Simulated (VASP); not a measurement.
OSZICAR of a VASP run on LiCl:

**OSZICAR**
```
       N       E                     dE             d eps       ncg     rms          rms(c)
DAV:   1    -0.745368962499E+02   -0.74537E+02   -0.66436E-05   818   0.494E-02    0.131E-03
DAV:   2    -0.745369029178E+02   -0.66679E-05   -0.15048E-06   888   0.786E-03    0.120E-03
DAV:   3    -0.745368992249E+02    0.36929E-05   -0.34342E-07   732   0.480E-03    0.776E-04
DAV:   4    -0.745369020054E+02   -0.27805E-05   -0.76276E-07   700   0.655E-03    0.126E-04
DAV:   5    -0.745368937075E+02    0.82980E-05   -0.52904E-07   650   0.586E-03    0.135E-04
DAV:   6    -0.745368981199E+02   -0.44124E-05   -0.70370E-07   635   0.632E-03    0.158E-04
DAV:   7    -0.745368938059E+02    0.43140E-05   -0.24048E-07   645   0.380E-03    0.135E-04
DAV:   8    -0.745369049858E+02   -0.11180E-04   -0.45358E-07   620   0.547E-03    0.220E-04
DAV:   9    -0.745368995059E+02    0.54799E-05   -0.61066E-07   620   0.562E-03    0.221E-04
DAV:  10    -0.745368990576E+02    0.44829E-06   -0.29563E-08   740   0.147E-03
   1 F= -.74536899E+02 E0= -.74536899E+02  d E =-.231045E-21
```

Task: Which electronic solver shows in the log?

Result: It is blocked Davidson (ALGO = Normal, or the opening steps of other solvers). The INCAR had ALGO = Normal.

Task: Can the final energy be trusted as converged?

Result: The calculation finished and met its thresholds. It stopped with EDIFF = 1E-6, NELM = 100 (r2SCAN meta-GGA, plane waves, VASP's PBE PAW potentials (set 64)). This is a single-point run with the ions held fixed: forces up to 0.6 eV/Å remain, so the energy is not that of a relaxed slab.

The cell is a thin slab with vacuum, built from LiCl (rock salt): (110) face.
